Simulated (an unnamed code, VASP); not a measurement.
# V2CO2 (V2CO2 MXene bilayer, AA) in two plane-wave programs, part 2 of 2

Wanted: the spread between two codes on one cell, functional and k mesh. The structure shown is the start of the unnamed-code relaxation below; VASP solves that cell, so the two are compared at the walk's first step.

VASP 6.6.1 and the unnamed code.

So far: Starting point; the unnamed code: relaxation, PBE with D3(BJ), DFT+U.

In doubt: warnings of the run leave room for a lower electronic state (step 2), so energies may not be the lowest and differences between runs may mislead.

## 3. VASP: single point, PBE with D3(BJ), DFT+U, start cell

Level of this step: PBE with D3(BJ), DFT+U (V d 2 eV), spin-polarised from an antiferromagnetic start; plane waves and PAW (O, V_sv, C) (VASP).

The same cell, functional, mesh and smearing now go to VASP, with its own data sets.

Lines of VASP's logs that name or quote its potential files are left out.

The input, INCAR:

```
SYSTEM = V2CO2
PREC = Accurate
ENCUT = 520
EDIFF = 1E-06
NELM = 200
ISMEAR = -1
SIGMA = 0.05
LREAL = .FALSE.
ALGO = Normal
GGA = PE
IVDW = 12
NBANDS = 57
ISPIN = 2
MAGMOM = -0.03 -0.03 0.03 0.03 0.87 0.87 -0.87 -0.87 -0.2 0.2
LDAU = .TRUE.
LDAUTYPE = 2
LDAUL = -1 2 -1
LDAUU = 0 2 0
LDAUJ = 0 0 0
LDAUPRINT = 1
LASPH = .TRUE.
LMAXMIX = 4
LORBIT = 11
LWAVE = .FALSE.
LCHARG = .FALSE.
ISIF = 2
LDIPOL = .TRUE.
IDIPOL = 3
DIPOL = 0.5 0.5 0.5
LVHAR = .TRUE.
GGA_COMPAT = .FALSE.
NELMDL = -8
KPAR = 2
```

The input, POSCAR:

```
V2CO2
1.0
    3.0121520000      0.0000000000      0.0000000000
   -1.5060760000      2.6086000000      0.0000000000
    0.0000000000      0.0000000000     54.7967300000
O V C
4 4 2
Direct
    0.3333333333      0.6666666667      0.3914467159
    0.6666666667      0.3333333333      0.4735385670
    0.3333333333      0.6666666667      0.5264614330
    0.6666666667      0.3333333333      0.6085532841
    0.6666666667      0.3333333333      0.4108031172
    0.3333333333      0.6666666667      0.4541821565
    0.6666666667      0.3333333333      0.5458178435
    0.3333333333      0.6666666667      0.5891968828
    0.0000000000      0.0000000000      0.4324926414
    0.0000000000      0.0000000000      0.5675073586
```

The input, KPOINTS:

```
Automatic mesh
0
Gamma
12 12 1
0 0 0
```

Potentials, in the order of the species: O, V_sv and C (PBE family, release 64).

Launch:

```
mpirun -np 2 vasp_std
```

Numbers of over 12 decimals in the logs are rounded to 6 here.

The log of the run:

```text
[banner, memory and clock lines left out]
running    2 mpi-ranks, on    1 nodes
 distrk:  each k-point on    1 cores,    2 groups
 distr:  one band on    1 cores,    1 groups

 POSCAR found type information on POSCAR O V C
 POSCAR found :  3 types and      10 ions
 LDA part: xc-table for (Slater+PW92), standard interpolation
|                                                                             |
|           W    W    AA    RRRRR   N    N  II  N    N   GGGG   !!!           |
|           W    W   A  A   R    R  NN   N  II  NN   N  G    G  !!!           |
|           W    W  A    A  R    R  N N  N  II  N N  N  G       !!!           |
|           W WW W  AAAAAA  RRRRR   N  N N  II  N  N N  G  GGG   !            |
|           WW  WW  A    A  R   R   N   NN  II  N   NN  G    G                |
|           W    W  A    A  R    R  N    N  II  N    N   GGGG   !!!           |
|                                                                             |
|     One of the lattice vectors is very long (>50 A), but AMIN is rather     |
|     large. This can spoil convergence since charge sloshing might occur     |
|     along the long lattice vector. If problems with convergence are         |
|     observed, try to decrease AMIN to a smaller value (e.g. 0.01).          |
|     Note: This warning only applies if the self-consistency cycle is        |
|     used.                                                                   |
|                                                                             |

 POSCAR, INCAR and KPOINTS ok, starting setup
 FFT: planning ... GRIDC
 FFT: planning ... GRID_SOFT
 FFT: planning ... GRID
 WAVECAR not read
 entering main loop
       N       E                     dE             d eps       ncg     rms          rms(c)
DAV:   1     0.935319272526E+03    0.93532E+03   -0.47013E+04  5580   0.125E+03
DAV:   2     0.515720506586E+01   -0.93016E+03   -0.89460E+03  5108   0.382E+02
DAV:   3    -0.108666446077E+03   -0.11382E+03   -0.11179E+03  5295   0.123E+02
DAV:   4    -0.112730076732E+03   -0.40636E+01   -0.40383E+01  5378   0.230E+01
DAV:   5    -0.112808872860E+03   -0.78796E-01   -0.78719E-01  5112   0.327E+00
DAV:   6    -0.112811070813E+03   -0.21980E-02   -0.21975E-02  5568   0.557E-01
DAV:   7    -0.112811148009E+03   -0.77196E-04   -0.77188E-04  5184   0.934E-02
DAV:   8    -0.112811150644E+03   -0.26352E-05   -0.26347E-05  4888   0.177E-02    0.585E+01
DAV:   9    -0.965934421137E+02    0.16218E+02   -0.25346E+02  4951   0.900E+01    0.525E+01
DAV:  10    -0.929252299238E+02    0.36682E+01   -0.29310E+02  5482   0.963E+01    0.300E+01
DAV:  11    -0.841692389754E+02    0.87560E+01   -0.31803E+01  5275   0.294E+01    0.180E+01
DAV:  12    -0.824180432880E+02    0.17512E+01   -0.30917E+01  5660   0.208E+01    0.151E+01
DAV:  13    -0.794537611900E+02    0.29643E+01   -0.93633E+00  5903   0.136E+01    0.605E+00
DAV:  14    -0.790747641958E+02    0.37900E+00   -0.11078E+00  4820   0.595E+00    0.307E+00
[...]
DAV:  34    -0.798700492436E+02   -0.80382E-04   -0.62927E-06  4256   0.839E-03    0.482E-03
DAV:  35    -0.798700441103E+02    0.51332E-05   -0.11395E-06  2465   0.453E-03    0.298E-03
DAV:  36    -0.798700723678E+02   -0.28257E-04   -0.28308E-06  3032   0.511E-03    0.237E-03
DAV:  37    -0.798701179657E+02   -0.45598E-04   -0.31809E-06  3399   0.462E-03    0.161E-03
DAV:  38    -0.798701313165E+02   -0.13351E-04   -0.42293E-07  2664   0.282E-03    0.197E-03
DAV:  39    -0.798701502630E+02   -0.18947E-04   -0.56682E-07  2774   0.452E-03    0.171E-03
DAV:  40    -0.798701529506E+02   -0.26876E-05   -0.97018E-08  2280   0.197E-03    0.526E-04
DAV:  41    -0.798701532621E+02   -0.31149E-06   -0.35000E-08  2280   0.817E-04
   1 F= -.82231379E+02 E0= -.82216303E+02  d E =-.301532E-01  mag=     0.0000
```

From OUTCAR (step 3):

```text
ion  position               nearest neighbor table
   1  0.333  0.667  0.391-   5 2.04   5 2.04   5 2.04
   2  0.667  0.333  0.474-   6 2.04   6 2.04   6 2.04
   3  0.333  0.667  0.526-   7 2.04   7 2.04   7 2.04
   4  0.667  0.333  0.609-   8 2.04   8 2.04   8 2.04
   5  0.667  0.333  0.411-   1 2.04   1 2.04   1 2.04   9 2.11   9 2.11   9 2.11
   6  0.333  0.667  0.454-   2 2.04   2 2.04   2 2.04   9 2.11   9 2.11   9 2.11
   7  0.667  0.333  0.546-   3 2.04   3 2.04   3 2.04  10 2.11  10 2.11  10 2.11
   8  0.333  0.667  0.589-   4 2.04   4 2.04   4 2.04  10 2.11  10 2.11  10 2.11
   9  0.000  0.000  0.432-   6 2.11   6 2.11   6 2.11   5 2.11   5 2.11   5 2.11
  10  0.000  0.000  0.568-   7 2.11   7 2.11   7 2.11   8 2.11   8 2.11   8 2.11

  LATTYP: Found a hexagonal cell.
 ALAT       =     3.0121520000
 C/A-ratio  =    18.1918873948

 Subroutine GETGRP returns: Found 12 space group operations
 (whereof 12 operations were pure point group operations)

The static configuration has the point symmetry D_3d.

 Found     19 irreducible k-points:

   k-points           NKPTS =     19   k-points in BZ     NKDIM =     19   number of bands    NBANDS=     57

   dimension x,y,z NGX =    24 NGY =   24 NGZ =  420
   dimension x,y,z NGXF=    48 NGYF=   48 NGZF=  840

   ENCUT  =  520.0 eV  38.22 Ry    6.18 a.u.   5.60  5.60101.89*2*pi/ulx,y,z

   NELECT =      84.0000    total number of electrons

 k-points in reciprocal lattice and weights: Automatic mesh
   0.00000000  0.00000000  0.00000000       0.007
   0.08333333  0.00000000  0.00000000       0.042
   0.16666667  0.00000000  0.00000000       0.042
   0.25000000  0.00000000  0.00000000       0.042
   0.33333333  0.00000000  0.00000000       0.042
   0.41666667  0.00000000  0.00000000       0.042
   0.50000000  0.00000000  0.00000000       0.021
   0.08333333  0.08333333  0.00000000       0.042
   0.16666667  0.08333333  0.00000000       0.083
[...]
0.33333333  0.25000000  0.00000000       0.083
   0.33333333  0.33333333  0.00000000       0.014

atom =   5  type =  2  l = 2

 onsite density matrix

spin component  1

  0.2880  0.0000  0.0000 -0.0253 -0.0000
  0.0000  0.3228  0.0000  0.0000 -0.0253
  0.0000  0.0000  0.2312  0.0000 -0.0000
 -0.0253  0.0000  0.0000  0.3228 -0.0000
 -0.0000 -0.0253 -0.0000 -0.0000  0.2880

spin component  2

 occupancies and eigenvectors

  o =  0.2312  v =  0.0000  0.0000  1.0000  0.0000  0.0000  0.0000  0.0000  0.0000  0.0000  0.0000      0.0000  0.0000  0.0000  0.0000  0.0000  0.0000  0.0000  0.0000  0.0000  0.0000
  o =  0.2312  v =  0.0000  0.0000  0.0000  0.0000  0.0000  0.0000  0.0000  1.0000  0.0000  0.0000      0.0000  0.0000  0.0000  0.0000  0.0000  0.0000  0.0000  0.0000  0.0000  0.0000
  o =  0.2747  v =  0.0000  0.0000  0.0000  0.0000  0.0000  0.0000  0.4653 -0.0000 -0.0000  0.8852      0.0000  0.0000  0.0000  0.0000  0.0000  0.0000  0.0000  0.0000  0.0000  0.0000
  o =  0.2747  v =  0.0000  0.0000  0.0000  0.0000  0.0000 -0.8852  0.0000  0.0000 -0.4653 -0.0000      0.0000  0.0000  0.0000  0.0000  0.0000  0.0000  0.0000  0.0000  0.0000  0.0000
  o =  0.2747  v =  0.0000  0.4653 -0.0000 -0.0000  0.8851  0.0000  0.0000  0.0000  0.0000  0.0000      0.0000  0.0000  0.0000  0.0000  0.0000  0.0000  0.0000  0.0000  0.0000  0.0000
  o =  0.2747  v = -0.8851  0.0000  0.0000 -0.4653 -0.0000  0.0000  0.0000  0.0000  0.0000  0.0000      0.0000  0.0000  0.0000  0.0000  0.0000  0.0000  0.0000  0.0000  0.0000  0.0000
  o =  0.3361  v =  0.0000  0.8851  0.0000  0.0000 -0.4653  0.0000  0.0000  0.0000  0.0000  0.0000      0.0000  0.0000  0.0000  0.0000  0.0000  0.0000  0.0000  0.0000  0.0000  0.0000
  o =  0.3361  v = -0.4653  0.0000 -0.0000  0.8851  0.0000  0.0000  0.0000  0.0000  0.0000  0.0000      0.0000  0.0000  0.0000  0.0000  0.0000  0.0000  0.0000  0.0000  0.0000  0.0000
  o =  0.3361  v =  0.0000  0.0000  0.0000  0.0000  0.0000  0.0000  0.8852  0.0000  0.0000 -0.4653      0.0000  0.0000  0.0000  0.0000  0.0000  0.0000  0.0000  0.0000  0.0000  0.0000
  o =  0.3361  v =  0.0000  0.0000  0.0000  0.0000  0.0000 -0.4653  0.0000 -0.0000  0.8852  0.0000      0.0000  0.0000  0.0000  0.0000  0.0000  0.0000  0.0000  0.0000  0.0000  0.0000

atom =   6  type =  2  l = 2

 onsite density matrix

spin component  1

  0.2880 -0.0000 -0.0000 -0.0252  0.0000
 -0.0000  0.3227  0.0000  0.0000 -0.0252
 -0.0000  0.0000  0.2313 -0.0000 -0.0000
[...]
o =  0.3361  v =  0.0000  0.0000  0.0000  0.0000  0.0000  0.0000 -0.8851 -0.0000  0.0000  0.4653      0.0000  0.0000  0.0000  0.0000  0.0000  0.0000  0.0000  0.0000  0.0000  0.0000
  o =  0.3361  v =  0.0000  0.0000  0.0000  0.0000  0.0000  0.4653 -0.0000  0.0000 -0.8851 -0.0000      0.0000  0.0000  0.0000  0.0000  0.0000  0.0000  0.0000  0.0000  0.0000  0.0000
  o =  0.3361  v =  0.0000 -0.8852 -0.0000  0.0000  0.4653  0.0000  0.0000  0.0000  0.0000  0.0000      0.0000  0.0000  0.0000  0.0000  0.0000  0.0000  0.0000  0.0000  0.0000  0.0000
  o =  0.3361  v =  0.4653 -0.0000  0.0000 -0.8852 -0.0000  0.0000  0.0000  0.0000  0.0000  0.0000      0.0000  0.0000  0.0000  0.0000  0.0000  0.0000  0.0000  0.0000  0.0000  0.0000

 dipolmoment           0.000000      0.000000     -0.000000 electrons x Angstroem

 average (electrostatic) potential at core
       1 -79.0725       2 -79.0763       3 -79.0763       4 -79.0725       5 -85.8458
       6 -85.8449       7 -85.8449       8 -85.8458       9 -58.3010      10 -58.3010

 E-fermi :  -3.5342

 spin component 1
 k-point     1 :       0.0000    0.0000    0.0000
  band No.  band energies     occupation
    ...
     40      -4.4568      1.00000
     41      -4.2219      1.00000
     42      -4.2219      1.00000
     43      -4.2207      1.00000
     44      -4.2207      1.00000
     45      -3.2091      0.00150
     46      -3.1597      0.00056
     47      -3.1597      0.00056
     48      -3.1595      0.00056
     49      -3.1595      0.00056
    ...

 k-point     2 :       0.0833    0.0000    0.0000
  band No.  band energies     occupation
    ...
     40      -4.6138      1.00000
     41      -3.9483      0.99975
     42      -3.9282      0.99962
     43      -3.7282      0.97975
     44      -3.7211      0.97674
     45      -3.2289      0.00222
     46      -3.2048      0.00138
     47      -3.1005      0.00017
     48      -3.0995      0.00017
     49      -2.9460      0.00001
    ...

 k-point     3 :       0.1667    0.0000    0.0000
  band No.  band energies     occupation
    ...
     38      -5.5563      1.00000
     39      -4.8915      1.00000
     40      -4.8237      1.00000
     41      -4.0243      0.99994
     42      -3.9732      0.99985
     43      -3.4478      0.15094
     44      -3.4415      0.13534
     45      -2.9957      0.00002
     46      -2.9905      0.00002
     47      -2.7701      0.00000
    ...

 k-point     4 :       0.2500    0.0000    0.0000
  band No.  band energies     occupation
    ...
     38      -5.9047      1.00000
     39      -5.3421      1.00000
     40      -5.3253      1.00000
     41      -4.1597      1.00000
     42      -4.1072      0.99999
     43      -3.3146      0.01222
     44      -3.3108      0.01135
     45      -2.8563      0.00000
     46      -2.8434      0.00000
     47      -2.4064      0.00000
    ...

 k-point     5 :       0.3333    0.0000    0.0000
  band No.  band energies     occupation
    ...
     38      -5.9989      1.00000
     39      -5.6807      1.00000
     40      -5.6286      1.00000
     41      -4.3303      1.00000
     42      -4.2653      1.00000
     43      -3.1218      0.00026
     44      -3.1200      0.00025
     45      -2.8773      0.00000
     46      -2.8542      0.00000
     47      -2.3367      0.00000
    ...

 k-point     6 :       0.4167    0.0000    0.0000
  band No.  band energies     occupation
    ...
     38      -5.9310      1.00000
     39      -5.6987      1.00000
     40      -5.6349      1.00000
     41      -4.4335      1.00000
     42      -4.3623      1.00000
     43      -2.9795      0.00002
     44      -2.9525      0.00001
     45      -2.9064      0.00000
     46      -2.9056      0.00000
     47      -2.4646      0.00000
    ...

 Edisp (eV)   -2.36123

  Total     -15.97937   -15.97937    -9.12905    -0.00000     0.00000     0.00000
  in kB     -59.46087   -59.46086   -33.97011    -0.00000     0.00000     0.00000
  external pressure =      -50.96 kB  Pullay stress =        0.00 kB

  energy-cutoff  :      520.00
  volume of cell :      430.57
      direct lattice vectors                 reciprocal lattice vectors
     3.012152000  0.000000000  0.000000000     0.331988558  0.191673695  0.000000000
    -1.506076000  2.608600000  0.000000000     0.000000000  0.383347389  0.000000000
     0.000000000  0.000000000 54.796730000     0.000000000  0.000000000  0.018249264

 POSITION                                       TOTAL-FORCE (eV/Angst)
 -----------------------------------------------------------------------------------
     -0.00000      1.73907     21.45000         0.000000     -0.000000      1.241284
      1.50608      0.86953     25.94837         0.000000     -0.000000     -1.226870
     -0.00000      1.73907     28.84836        -0.000000      0.000000      1.226870
      1.50608      0.86953     33.34673        -0.000000      0.000000     -1.241284
      1.50608      0.86953     22.51067         0.000000     -0.000000     -0.569707
     -0.00000      1.73907     24.88770        -0.000000      0.000000      0.659341
      1.50608      0.86953     29.90903        -0.000000      0.000000     -0.659341
     -0.00000      1.73907     32.28606        -0.000000      0.000000      0.569707
      0.00000      0.00000     23.69918        -0.000000      0.000000      0.007548
      0.00000      0.00000     31.09755        -0.000000      0.000000     -0.007548
 -----------------------------------------------------------------------------------
    total drift:                                0.000000      0.000000     -0.000000

  FREE ENERGIE OF THE ION-ELECTRON SYSTEM (eV)
  ---------------------------------------------------
  free  energy   TOTEN  =       -82.2313790997 eV

  energy  without entropy=      -82.2012259465  energy(sigma->0) =      -82.21630252

 vacuum level on the upper side and lower side of the slab         3.350         3.350

 total charge
# of ion       s       p       d       tot
------------------------------------------
    1        1.580   3.354   0.000   4.934
    2        1.580   3.355   0.000   4.935
    3        1.580   3.355   0.000   4.935
    4        1.580   3.354   0.000   4.934
    5        2.254   6.283   2.874  11.410
    6        2.254   6.283   2.874  11.410
    7        2.254   6.283   2.874  11.410
    8        2.254   6.283   2.874  11.410
    9        0.892   1.533   0.000   2.425
   10        0.892   1.533   0.000   2.425
--------------------------------------------------
tot         17.118  41.615  11.496  70.229

 magnetization (x)
# of ion       s       p       d       tot
------------------------------------------
    1       -0.000  -0.000   0.000  -0.000
    2       -0.000  -0.000   0.000  -0.000
    3        0.000   0.000   0.000   0.000
    4        0.000   0.000   0.000   0.000
    5       -0.000  -0.000  -0.000  -0.000
    6        0.000   0.000   0.000   0.000
    7       -0.000  -0.000  -0.000  -0.000
    8        0.000   0.000   0.000   0.000
    9       -0.000  -0.000   0.000  -0.000
   10        0.000   0.000   0.000   0.000
--------------------------------------------------
tot          0.000   0.000   0.000   0.000

[... 1 further part left out ...]
```

The moments of VASP's start collapse, so its state is non-magnetic.

## 4. Comparison

Known differences besides the potentials themselves: VASP starts from the moments at which the unnamed code ended; U acts on the PAW sphere in VASP and on atomic orbitals in the unnamed code, so only states and trends compare; the unnamed code cuts the interaction across the vacuum, VASP repeats the sheet with a dipole correction (LDIPOL); the cutoff is 420 eV in the unnamed code and 520 eV in VASP. Total energies have different zeros and are not compared.

Forces (eV/Å; atoms numbered as in POSCAR):

| atom | unnamed code x, y, z | VASP x, y, z |
| --- | --- | --- |
| O1 | 0.000, 0.000, 1.777 | 0.000, 0.000, 1.241 |
| O2 | 0.000, 0.000, -1.765 | 0.000, 0.000, -1.227 |
| O3 | 0.000, 0.000, 1.765 | 0.000, 0.000, 1.227 |
| O4 | 0.000, 0.000, -1.777 | 0.000, 0.000, -1.241 |
| V5 | 0.000, 0.000, -1.970 | 0.000, 0.000, -0.570 |
| V6 | 0.000, 0.000, 2.064 | 0.000, 0.000, 0.659 |
| V7 | 0.000, 0.000, -2.064 | 0.000, 0.000, -0.659 |
| V8 | 0.000, 0.000, 1.970 | 0.000, 0.000, 0.570 |
| C9 | 0.000, 0.000, 0.005 | 0.000, 0.000, 0.008 |
| C10 | 0.000, 0.000, -0.005 | 0.000, 0.000, -0.008 |

The forces differ by 548 meV/Å r.m.s., which is 108.9 % of the r.m.s. force of 0.504 eV/Å (both taken over all components). At the cell compared the moments add up to 5.21 μB in the unnamed code and 0.00 μB in VASP, so unlike magnetic states are compared. Where the cell holds vacuum, a pressure given here is an average over it and none of the material.

## 5. Results

| Property | Result |
| --- | --- |
| r.m.s. force difference (single point, PBE with D3(BJ), DFT+U, start cell) | 109 % of the r.m.s. force |

In words: The r.m.s. force difference is 109 % of the r.m.s. force (single point, PBE with D3(BJ), DFT+U, start cell). The single point, PBE with D3(BJ), DFT+U, start cell pair compares unlike magnetic states, so its differences don't measure the programs. What causes the difference of the single point, PBE with D3(BJ), DFT+U, start cell pair stays open here. How closely two codes agree says nothing of how well the functional describes the real material.

[Lines on the potential files, build, host, timing and source positions are cut from VASP's logs without a mark.]

[Logs are printed without paths, hosts, clocks, repeated set-up lines and the standing remarks that a program may print on its own settings, such as how far it seeks lower states.]

[Hosts, paths, dates, database ids (printed as entryN), source tags and the programs' standing remarks are cut or masked in the printed files.]

[VASP runs that did not converge can be left out without a line of their own.]
